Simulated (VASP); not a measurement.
# Sn2SeS (P1) in VASP: single point with PBE

Aim: the single point of Sn2SeS with PBE.

Everything below comes from runs of VASP 6.6.1. Logs are shortened: lines on timing, memory, paths and dates and some standing lists are left out, and cuts for length are marked.

**1. The cell of the first run**

The typed cell holds 4 atoms: a = 4.154 Å, b = 4.436 Å, c = 6.256 Å, α = 90.00°, β = 109.33°, γ = 89.99°.

**2. Single point, PBE**

Input file INCAR:

```
SYSTEM = Sn2SeS
PREC = Accurate
ENCUT = 500
EDIFF = 1E-6
ISMEAR = 0
SIGMA = 0.02
LREAL = .FALSE.
LASPH = .TRUE.
NELM = 120
ALGO = Normal
ISIF = 2
LWAVE = .FALSE.
LCHARG = .TRUE.
GGA = PE
LELF = .TRUE.
LVHAR = .TRUE.
NBANDS = 28
GGA_COMPAT = .FALSE.
```

Input file KPOINTS:

```
Automatic mesh
0
G
  8 6 6
  0 0 0
```

Input file POSCAR:

```
Sn2SeS
1.0
    4.1529937199      0.0024057011     -0.1064884942
   -0.0009426599      4.4360083614      0.0278496322
   -1.9193425692     -0.0381590152      5.9544754060
Sn Se S
2 1 1
Direct
    0.6231209584      0.9360905456      0.2451187753
    0.3709184265      0.4741630242      0.7431173340
    0.8536763085      0.0427979889      0.7079357922
    0.1522843066      0.5469484414      0.3038280984
```

Potentials or basis: VASP PAW PBE potentials, release 64 (Sn_d, Se, S).

Started as:

```bash
$ cat potpaw_PBE.64/Sn_d/POTCAR potpaw_PBE.64/Se/POTCAR potpaw_PBE.64/S/POTCAR > POTCAR
$ mpirun -np 1 vasp_std > vasp.out
```

OUTCAR:

```text
SYSTEM = Sn2SeS
   PREC = Accurate
   ENCUT = 500
   EDIFF = 1E-6
   ISMEAR = 0
   LREAL = .FALSE.
   LASPH = .TRUE.
   NELM = 120
   ISIF = 2
   GGA = PE

 ion  position               nearest neighbor table
   1  0.623  0.936  0.245-   4 2.72   4 2.72   3 2.77   2 3.60
   2  0.371  0.474  0.743-   4 2.61   3 2.83   3 2.83   3 3.27   3 3.28   1 3.60
   3  0.854  0.043  0.708-   1 2.77   2 2.83   2 2.83   2 3.27   2 3.28
   4  0.152  0.547  0.304-   2 2.61   1 2.72   1 2.72

  LATTYP: Found a triclinic cell.
 ALAT       =     4.1543594481
 B/A-ratio  =     1.5059567346
 C/A-ratio  =     1.0678170575
 COS(alpha) =     0.0000588925
 COS(beta)  =     0.0002057169
 COS(gamma) =     0.3310853445

  Lattice vectors:

 A1 = (   4.1529937199,   0.0024057011,  -0.1064884942)
 A2 = (   1.9193425692,   0.0381590152,  -5.9544754060)
 A3 = (  -0.0009426599,   4.4360083614,   0.0278496322)

Analysis of symmetry for initial positions (statically):
=====================================================================
 Subroutine PRICEL returns:
 Original cell was already a primitive cell.

 Routine SETGRP: Setting up the symmetry group for a
 triclinic supercell.

 Subroutine GETGRP returns: Found  1 space group operations
 (whereof  1 operations were pure point group operations)
 out of a pool of  2 trial point group operations.

The static configuration has the point symmetry C_1 .

Analysis of symmetry for dynamics (positions and initial velocities):
=====================================================================
 Subroutine PRICEL returns:
 Original cell was already a primitive cell.

 Routine SETGRP: Setting up the symmetry group for a
 triclinic supercell.

 Subroutine GETGRP returns: Found  1 space group operations
 (whereof  1 operations were pure point group operations)
 out of a pool of  2 trial point group operations.

The dynamic configuration has the point symmetry C_1 .

 Subroutine INISYM returns: Found  1 space group operations
 (whereof  1 operations are pure point group operations),
 and found     1 'primitive' translations

----------------------------------------------------------------------------------------

                                     Primitive cell

  volume of cell :     108.7952

  direct lattice vectors                    reciprocal lattice vectors
     4.152993720  0.002405701 -0.106488494     0.242797090 -0.000439725  0.078259457
    -0.000942660  4.436008361  0.027849632    -0.000094317  0.225418990  0.001414187
    -1.919342569 -0.038159015  5.954475406     0.004342569 -0.001062169  0.169333867

  length of vectors
     4.154359448  4.436095882  6.256285589     0.255098339  0.225423446  0.169392871

  position of ions in fractional coordinates (direct lattice)
     0.623120958  0.936090546  0.245118775
     0.370918426  0.474163024  0.743117334
     0.853676308  0.042797989  0.707935792
     0.152284307  0.546948441  0.303828098

  ion indices of the primitive-cell ions
   primitive index   ion index
                 1           1
                 2           2
                 3           3
                 4           4

----------------------------------------------------------------------------------------

 KPOINTS: Automatic mesh

Automatic generation of k-mesh.
 Grid dimensions read from file:
 generate k-points for:    8    6    6

 Generating k-lattice:

  Cartesian coordinates                     Fractional coordinates (reciprocal lattice)
     0.030349636 -0.000054966  0.009782432     0.125000000  0.000000000 -0.000000000
    -0.000015719  0.037569832  0.000235698     0.000000000  0.166666667 -0.000000000
     0.000723762 -0.000177028  0.028222311    -0.000000000  0.000000000  0.166666667

  Length of vectors
     0.031887292  0.037570574  0.028232145

  Shift w.r.t. Gamma in fractional coordinates (k-lattice)
     0.000000000  0.000000000  0.000000000

 Subroutine IBZKPT returns following result:
 ===========================================

 Found    148 irreducible k-points:

 Following reciprocal coordinates:
            Coordinates               Weight
  0.000000  0.000000  0.000000      1.000000
  0.125000 -0.000000  0.000000      2.000000
  0.250000 -0.000000  0.000000      2.000000
  0.375000 -0.000000  0.000000      2.000000
  0.500000 -0.000000  0.000000      1.000000
  0.000000  0.166667  0.000000      2.000000
[... 16 lines left out ...]
  0.125000  0.500000  0.000000      2.000000
  0.250000  0.500000  0.000000      2.000000
 [... further k-points ...]
   k-points           NKPTS =    148   k-points in BZ     NKDIM =    148   number of bands    NBANDS=     28
   number of dos      NEDOS =    301   number of ions     NIONS =      4
   total plane-waves  NPLWV =  46080
   dimension x,y,z NGX =    30 NGY =   32 NGZ =   48
   dimension x,y,z NGXF=    60 NGYF=   64 NGZF=   96
   ions per type =               2   1   1
   NGX,Y,Z   is equivalent  to a cutoff of  12.01, 11.99, 12.75 a.u.
   NGXF,Y,Z  is equivalent  to a cutoff of  24.01, 23.98, 25.51 a.u.
 SYSTEM =  Sn2SeS
   PREC   = accura    normal or accurate (medium, high low for compatibility)
   ISTART =      0    job   : 0-new  1-cont  2-samecut
   ICHARG =      2    charge: 1-file 2-atom 10-const
   ISPIN  =      1    spin polarized calculation?
   LNONCOLLINEAR =      F non collinear calculations
   LSORBIT =      F    spin-orbit coupling
   LASPH  =      T    aspherical Exc in radial PAW
   ENCUT  =  500.0 eV  36.75 Ry    6.06 a.u.   7.57  8.09 11.41*2*pi/ulx,y,z
   NELM   =    120;   NELMIN=  2; NELMDL= -5     # of ELM steps
   EDIFF  = 0.1E-05   stopping-criterion for ELM
   LREAL  =      F    real-space projection
   EDIFFG = 0.1E-04   stopping-criterion for IOM
   NSW    =      0    number of steps for IOM
   IBRION =     -1    ionic relax: 0-MD 1-quasi-New 2-CG
   NFREE  =      0    steps in history (QN), initial steepest desc. (CG)
   ISIF   =      2    stress and relaxation
   ISYM   =      2    0-nonsym 1-usesym 2-fastsym
   POTIM  = 0.5000    time-step for ionic-motion
   TEBEG  =    0.0;   TEEND  =   0.0 temperature during run
   PSTRESS=    0.0 pullay stress
   NELECT =      40.0000    total number of electrons
   NUPDOWN=      -1.0000    fix difference up-down
   EMIN   =  10.00;   EMAX   =-10.00  energy-range for DOS
   EFERMI =   0.00;   METHOD = LEGACY
   ISMEAR =     0;   SIGMA  =   0.02  broadening in eV -4-tet -1-fermi 0-gaus
   EFERMI_NEDOS =   21; number of points for ismear=-14 and -15
   IALGO  =     38    algorithm
   IMIX   =      4    mixing-type and parameters
     AMIX     =   0.40;   BMIX     =  1.00
     AMIX_MAG =   1.60;   BMIX_MAG =  1.00
  volume/ion in A,a.u.               =      27.20       183.55
  Fermi-wavevector in a.u.,A,eV,Ry     =   1.172802  2.216275 18.714346  1.375466
  Thomas-Fermi vector in A             =   2.309225
   LORBIT       =      0    0 simple, 1 ext, 2 COOP (PROOUT), +10 PAW based schemes
   GGA     = PE    functional components
   LHFCALC =     F    Hartree Fock is set to
   AEXX    =    0.0000 exact exchange contribution
   IVDW    =     0    specifies the selected vdW correction
   LEPSILON=     F    determine dielectric tensor
   LRPA    =     F    only Hartree local field effects (RPA)
 non-spin polarized calculation
 Gauss-broadening in eV      SIGMA  =   0.02
  energy-cutoff  :      500.00
  volume of cell :      108.80
 maximum number of plane-waves:      2790
   NGX = 15   NGY = 17   NGZ = 23

 number of electron      40.0000009 magnetization

 Free energy of the ion-electron system (eV)
  ---------------------------------------------------
  ext. energy  EPLUGINS =         0.00000000
  ---------------------------------------------------
  free energy    TOTEN  =       -17.03822525 eV

  energy without entropy =      -17.03822525  energy(sigma->0) =      -17.03822525

 E-fermi :   5.0974     XC(G=0):  -9.4389

 val. band max:        5.0018265422   @ k =   0.0000   0.5000   0.0000
 cond. band min:       5.7988407611   @ k =  -0.0000  -0.0000   0.5000
 fundamental gap:      0.7970142189
 Fermi energy:         5.0973861137

 k-point     1 :       0.0000    0.0000    0.0000
  band No.  band energies     occupation
      1     -16.2195      2.00000
      2     -16.2088      2.00000
      3     -16.1947      2.00000
      4     -16.1837      2.00000
      5     -16.1749      2.00000
      6     -16.1649      2.00000
[... 20 lines left out ...]
     27      11.1487      0.00000
     28      11.9781      0.00000

 k-point     2 :       0.1250   -0.0000    0.0000
  band No.  band energies     occupation
      1     -16.2178      2.00000
      2     -16.2102      2.00000
      3     -16.1938      2.00000
      4     -16.1819      2.00000
      5     -16.1760      2.00000
      6     -16.1640      2.00000
[... 20 lines left out ...]
     27      10.9088      0.00000
     28      11.7944      0.00000

 k-point     3 :       0.2500   -0.0000    0.0000
  band No.  band energies     occupation
      1     -16.2170      2.00000
      2     -16.2100      2.00000
      3     -16.1919      2.00000
      4     -16.1808      2.00000
      5     -16.1760      2.00000
      6     -16.1654      2.00000
[... 20 lines left out ...]
     27      11.1409      0.00000
     28      12.2100      0.00000

 k-point     4 :       0.3750   -0.0000    0.0000
  band No.  band energies     occupation
      1     -16.2199      2.00000
      2     -16.2061      2.00000
      3     -16.1910      2.00000
      4     -16.1824      2.00000
      5     -16.1738      2.00000
      6     -16.1666      2.00000
[... 578 lines left out ...]
     27      13.8508      0.00000
     28      13.9678      0.00000

 k-point    23 :       0.1250    0.5000    0.0000
  band No.  band energies     occupation
      1     -16.2173      2.00000
      2     -16.2133      2.00000
      3     -16.1879      2.00000
      4     -16.1827      2.00000
      5     -16.1772      2.00000
      6     -16.1600      2.00000
[... 20 lines left out ...]
     27      13.5788      0.00000
     28      13.8872      0.00000

 k-point    24 :       0.2500    0.5000    0.0000
  band No.  band energies     occupation
      1     -16.2220      2.00000
      2     -16.2092      2.00000
      3     -16.1930      2.00000
      4     -16.1806      2.00000
      5     -16.1742      2.00000
      6     -16.1628      2.00000
[... 20 lines left out ...]
     27      12.5474      0.00000
     28      12.9318      0.00000

 [... further k-points ...]
[... 5 lines left out ...]
  --------------------------------------------------------------------------------------
  -------------------------------------------------------------------------------------
  Total       -0.0117415     -0.0063274     -0.0096635     -0.0031118      0.0017725     -0.0026840
  in kB       -0.1729116     -0.0931811     -0.1423106     -0.0458265      0.0261023     -0.0395258
  external PRESSURE =      -0.1361344 kB  Pullay stress =       0.0000000 kB

 VOLUME and BASIS-vectors are now :
 -----------------------------------------------------------------------------
  energy-cutoff  :      500.00
  volume of cell :      108.80
      direct lattice vectors                 reciprocal lattice vectors
     4.152993720  0.002405701 -0.106488494     0.242797090 -0.000439725  0.078259457
    -0.000942660  4.436008361  0.027849632    -0.000094317  0.225418990  0.001414187
    -1.919342569 -0.038159015  5.954475406     0.004342569 -0.001062169  0.169333867

 POSITION                                       TOTAL-FORCE (eV/Angst)
 -----------------------------------------------------------------------------------
      2.11647      4.14465      1.41927        -0.001130      0.003715     -0.013277
      0.11368      2.07593      4.39858         0.000898      0.006584      0.000641
      2.18650      0.16489      4.12567         0.000723     -0.003233      0.011717
      0.04877      2.41504      1.80815        -0.000491     -0.007065      0.000920
 -----------------------------------------------------------------------------------
    total drift:                                0.000363     -0.000357      0.000783

  FREE ENERGIE OF THE ION-ELECTRON SYSTEM (eV)
  ---------------------------------------------------
  free  energy   TOTEN  =       -17.0382252477 eV

  energy  without entropy=      -17.0382252477  energy(sigma->0) =      -17.03822525
```

It took 8 min on 1 thread of Oxide Virtual Turin-like, shared host; peak memory 0.45 GiB.

What came out:

```yaml
Free_energy: -17.0382 eV
Pressure: 0.0 GPa
Largest_force: 0.014 eV/Å
Band_gap_on_the_k_mesh: 0.80 eV (least direct gap 0.98 eV)
```

Forces in eV/Å, atoms in the order of the input:
```
Sn  -0.001  0.004 -0.013
Sn   0.001  0.007  0.001
Se   0.001 -0.003  0.012
S    0.000 -0.007  0.001
```

Levels at points of the mesh, in eV from the valence-band top:
| k point | band 18 | band 19 | band 20 | band 21 | band 22 | band 23 |
| --- | --- | --- | --- | --- | --- | --- |
| (0.00, 0.00, 0.00) | -2.03 | -1.68 | -0.61 | 2.82 | 3.88 | 4.04 |
| (0.50, 0.00, 0.00) | -1.77 | -1.02 | -0.38 | 1.32 | 1.72 | 1.94 |
| (0.00, 0.50, 0.00) | -1.60 | -0.49 | 0.00 | 1.28 | 1.30 | 2.29 |
| (0.50, 0.50, 0.00) | -3.44 | -1.68 | -1.30 | 2.51 | 2.83 | 4.51 |
| (0.00, 0.00, 0.50) | -1.64 | -1.37 | -0.30 | 0.80 | 2.75 | 3.40 |
| (0.50, 0.00, 0.50) | -1.77 | -1.02 | -0.37 | 1.32 | 1.72 | 1.94 |
| (0.00, 0.50, 0.50) | -1.48 | -1.01 | -0.54 | 1.80 | 1.91 | 2.74 |
| (0.50, 0.50, 0.50) | -3.44 | -1.68 | -1.29 | 2.50 | 2.82 | 4.51 |

Caveat: semilocal functionals underestimate gaps, and a narrow one can read as zero; spin-orbit coupling is left out, which moves the levels of the heavy elements. A k mesh can miss the band edges.
